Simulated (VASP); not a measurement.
Computed with HSE06 screened hybrid, VASP's PBE PAW potentials (set 64) (plane waves; VASP 6.6.1).

VASP input:

### POSCAR
```
Ga35ZnN36
10.5562840
  0.4611772374  -0.7987823951   0.0000000000
  0.4611772374   0.7987823951   0.0000000000
  0.0000000000   0.0000000000   0.9999999982
Ga N Zn
35 36 1
Cart
  0.1537248424  -0.0886405058   0.2504273220
  0.1535065028   0.0887614051   0.9998203945
  0.1535792136  -0.0887633796   0.7492884586
  0.1547092671   0.0897207320   0.4994291734
  0.3073189154   0.1775993535   0.2515060440
  0.3072752225   0.3551207711   0.9999717180
  0.3084531876   0.1768563674   0.7499073643
  0.3067375305   0.3533967233   0.4993044954
  0.4611087796   0.4436248379   0.2505090180
  0.4610929955   0.6211674188   0.9997789200
  0.4609296483   0.4433909211   0.7492831953
  0.4608841106   0.6211697982   0.4995735258
  0.3071309817  -0.3548474563   0.2508229484
  0.3073911422  -0.1776241608   0.0000667838
  0.3070424749  -0.3550696474   0.7495121479
  0.3084990192  -0.1769724205   0.4994674921
  0.4608733255  -0.0885849449   0.2517695924
  0.4610886400   0.0887541588   0.9996487443
  0.4607382218  -0.0872418194   0.7499203725
  0.6147489090   0.1773942949   0.2515598731
  0.6149031386   0.3550165594   0.0001886075
  0.6133301717   0.1766332480   0.7499007075
  0.6147771494   0.3531743680   0.4994422451
  0.4611213285  -0.6215797185   0.2507257361
  0.4611433742  -0.4437347546   0.0000364556
  0.4609195955  -0.6215435542   0.7492866784
  0.4608698054  -0.4438367207   0.4994443122
  0.6149846532  -0.3546618049   0.2507761236
  0.6147971388  -0.1775097173   0.0002756400
  0.6147892891  -0.3548438912   0.7494391737
  0.6129180297  -0.1767118323   0.4995030378
  0.7684575114  -0.0885880782   0.2505251072
  0.7686965058   0.0888666075   0.9999458775
  0.7681016945  -0.0886998718   0.7493483929
  0.7668575382   0.0896830188   0.4992628859
  0.1533034533  -0.0888352914   0.4385760197
  0.1532554264   0.0884864873   0.1877039441
  0.1535076229  -0.0888919705   0.9378035696
  0.1534534689   0.0886986492   0.6884507341
  0.3027172203   0.1800150099   0.4364290043
  0.3073541697   0.3556905522   0.1878466697
  0.3066963005   0.1779180658   0.9391079087
  0.3070630089   0.3550334528   0.6883966544
  0.4608439280   0.4436720452   0.4385659584
  0.4611042090   0.6212535995   0.1882214713
  0.4611333649   0.4438080301   0.9378270477
  0.4608051966   0.6211742511   0.6881341946
  0.3068233708  -0.3549273154   0.4389031814
  0.3068949485  -0.1776770452   0.1878820626
  0.3074863048  -0.3551159968   0.9381013126
  0.3071157657  -0.1777250856   0.6885976676
  0.4606193838  -0.0935846688   0.4366880596
  0.4610160653   0.0888201006   0.1876823251
  0.4611053454  -0.0895071938   0.9391453241
  0.4608303688   0.0887494940   0.6948082106
  0.6186789535   0.1797898247   0.4365405816
  0.6147975239   0.3554599260   0.1879555474
  0.6154488054   0.1778242014   0.9391358484
  0.6147346279   0.3548734825   0.6884847947
  0.4608146826  -0.6216817261   0.4387785380
  0.4611464513  -0.4437039846   0.1884585881
  0.4610934916  -0.6210804705   0.9378246023
  0.4609705572  -0.4438061175   0.6881192530
  0.6147126488  -0.3546992030   0.4387769200
  0.6151812260  -0.1774815041   0.1880232056
  0.6147076492  -0.3549631250   0.9380136812
  0.6144624115  -0.1774923055   0.6885189768
  0.7683262417  -0.0888766151   0.4385812425
  0.7689751739   0.0885395377   0.1877634763
  0.7686394350  -0.0888261841   0.9379480794
  0.7683626424   0.0887565387   0.6884305564
  0.4606807951   0.0887820461   0.5010601520
```

KPOINTS:
```
Automatic mesh
0
G
  1 1 1
```

INCAR:
```
# general
SYSTEM   = Ga35ZnN36
PREC     = Normal
ENCUT    = 400
LREAL    = Auto
LASPH    = .TRUE.
ISYM     = 0
NELECT   = 299.0

# electronic loop
EDIFF    = 1E-5
NELM     = 50
NELMIN   = 4
ALGO     = Normal
LMAXMIX  = 4

# smearing
ISMEAR   = 0
SIGMA    = 0.05

# functional
GGA      = PE
LHFCALC  = .TRUE.
AEXX     = 0.25
HFSCREEN = 0.2
PRECFOCK = Fast

# spin
ISPIN    = 2
MAGMOM   = 72*0.0139
NUPDOWN  = 1

# ions
ISIF     = 0

# output
LWAVE    = .FALSE.
LCHARG   = .FALSE.
LORBIT   = 10
```

POTCAR, in this order: Ga N Zn (PBE.64 set). Program: vasp_gam. Read from the step before: WAVECAR.

The run wrote:

OSZICAR:
```
       N       E                     dE             d eps       ncg     rms          rms(c)
DAV:   1    -0.516048021483E+03   -0.51605E+03   -0.21647E+01   900   0.220E+01    0.917E+00
DAV:   2    -0.516296877273E+03   -0.24886E+00   -0.20753E+00  1017   0.590E+00    0.661E+00
DAV:   3    -0.516267681082E+03    0.29196E-01   -0.15061E-01  1080   0.122E+00    0.395E+00
DAV:   4    -0.516247911257E+03    0.19770E-01   -0.16024E-02   963   0.399E-01    0.223E+00
DAV:   5    -0.516241221223E+03    0.66900E-02   -0.49996E-03   936   0.150E-01    0.124E+00
DAV:   6    -0.516238976234E+03    0.22450E-02   -0.10436E-03   891   0.742E-02    0.687E-01
DAV:   7    -0.516238193417E+03    0.78282E-03   -0.33046E-04   882   0.439E-02    0.381E-01
DAV:   8    -0.516237939761E+03    0.25366E-03   -0.11547E-04   882   0.264E-02    0.211E-01
DAV:   9    -0.516237860236E+03    0.79525E-04   -0.35697E-05   684   0.146E-02    0.117E-01
DAV:  10    -0.516237837545E+03    0.22692E-04   -0.14340E-05   450   0.959E-03    0.645E-02
DAV:  11    -0.516237832735E+03    0.48091E-05   -0.61557E-06   486   0.645E-03
   1 F= -.51623783E+03 E0= -.51623783E+03  d E =-.649689E-12  mag=     1.0000
```

File OUTCAR:
```
------------------------ aborting loop because EDIFF is reached ----------------------------------------
  volume of cell :      866.68
      direct lattice vectors                 reciprocal lattice vectors
     4.868317893 -8.432173817  0.000000000     0.102704879 -0.059296690  0.000000000
     4.868317893  8.432173817  0.000000000     0.102704879  0.059296690  0.000000000
     0.000000000  0.000000000 10.556283981     0.000000000  0.000000000  0.094730305
  FREE ENERGIE OF THE ION-ELECTRON SYSTEM (eV)
  ---------------------------------------------------
  free  energy   TOTEN  =      -516.2378327355 eV

  energy  without entropy=     -516.2378327355  energy(sigma->0) =     -516.23783274

  exchange ACFDT corr.  =         0.00000000  see jH, gK, PRB 81, 115126

 total charge

# of ion       s       p       d       tot
------------------------------------------
    1        1.024   1.402   0.384   2.810
    2        1.024   1.407   0.387   2.817
    3        1.023   1.405   0.386   2.815
    4        1.026   1.416   0.393   2.835
    5        1.024   1.403   0.387   2.814
    6        1.024   1.407   0.387   2.818
    7        1.024   1.413   0.391   2.828
    8        1.026   1.416   0.393   2.834
    9        1.024   1.403   0.385   2.811
   10        1.023   1.401   0.384   2.809
   11        1.023   1.404   0.386   2.814
   12        1.023   1.405   0.387   2.814
   13        1.023   1.398   0.383   2.804
   14        1.024   1.407   0.387   2.817
   15        1.023   1.405   0.386   2.814
   16        1.026   1.416   0.393   2.835
   17        1.025   1.403   0.387   2.815
   18        1.021   1.395   0.382   2.798
   19        1.024   1.413   0.391   2.828
   20        1.025   1.403   0.387   2.815
   21        1.024   1.407   0.387   2.817
   22        1.024   1.413   0.391   2.828
   23        1.026   1.416   0.393   2.834
   24        1.023   1.399   0.383   2.805
   25        1.023   1.401   0.384   2.808
   26        1.023   1.405   0.386   2.815
   27        1.022   1.400   0.383   2.806
   28        1.023   1.400   0.383   2.806
   29        1.024   1.407   0.387   2.818
   30        1.023   1.405   0.386   2.814
   31        1.026   1.416   0.393   2.834
   32        1.024   1.402   0.384   2.810
   33        1.024   1.407   0.387   2.818
   34        1.023   1.404   0.386   2.813
   35        1.026   1.416   0.393   2.834
   36        1.235   2.455   0.000   3.690
   37        1.236   2.454   0.000   3.691
   38        1.237   2.454   0.000   3.691
   39        1.236   2.455   0.000   3.691
   40        1.232   2.463   0.000   3.695
   41        1.236   2.454   0.000   3.691
   42        1.237   2.456   0.000   3.693
   43        1.236   2.455   0.000   3.691
   44        1.235   2.455   0.000   3.690
   45        1.237   2.453   0.000   3.690
   46        1.237   2.454   0.000   3.691
   47        1.237   2.455   0.000   3.691
   48        1.236   2.457   0.000   3.693
   49        1.236   2.455   0.000   3.691
   50        1.237   2.455   0.000   3.692
   51        1.236   2.455   0.000   3.691
   52        1.232   2.463   0.000   3.695
   53        1.236   2.451   0.000   3.687
   54        1.237   2.456   0.000   3.693
   55        1.232   2.464   0.000   3.696
   56        1.232   2.463   0.000   3.695
   57        1.236   2.455   0.000   3.691
   58        1.237   2.456   0.000   3.693
   59        1.236   2.455   0.000   3.691
   60        1.236   2.457   0.000   3.693
   61        1.237   2.452   0.000   3.689
   62        1.237   2.455   0.000   3.692
   63        1.236   2.455   0.000   3.691
   64        1.236   2.457   0.000   3.693
   65        1.236   2.455   0.000   3.691
   66        1.237   2.455   0.000   3.691
   67        1.236   2.455   0.000   3.691
   68        1.235   2.455   0.000   3.690
   69        1.236   2.455   0.000   3.691
   70        1.237   2.454   0.000   3.691
   71        1.236   2.455   0.000   3.690
   72        0.479   0.548   9.892  10.919
--------------------------------------------------
tot         80.801 138.172  23.441 242.414

 magnetization (x)

# of ion       s       p       d       tot
------------------------------------------
    1        0.009  -0.001  -0.000   0.008
    2        0.009  -0.001  -0.000   0.008
    3        0.009  -0.001  -0.000   0.008
    4        0.007  -0.000  -0.000   0.007
    5        0.009  -0.001  -0.000   0.008
    6        0.009  -0.001  -0.000   0.008
    7        0.008  -0.001  -0.000   0.007
    8        0.007  -0.000  -0.000   0.007
    9        0.009  -0.001  -0.000   0.008
   10        0.009  -0.001  -0.000   0.008
   11        0.009  -0.001  -0.000   0.008
   12        0.008  -0.001  -0.000   0.007
   13        0.009  -0.001  -0.000   0.008
...
```
(Selected blocks of OUTCAR.)

The cell is charged, with a uniform compensating background. The supercell is sampled at Γ alone, which is coarse: total energies, pressure and levels can be off, energies of defects by several tenths of an eV.

The cell is a supercell with a defect, built from GaN (wurtzite): Zn_Ga, charge -2. Zn on a Ga site is a single acceptor, filled at charge -1. The second extra electron sits in the host's conduction band, and its spin is spread over the whole cell, so this is no localised charge state of the defect. The cell's shape comes from a PBE relaxation.
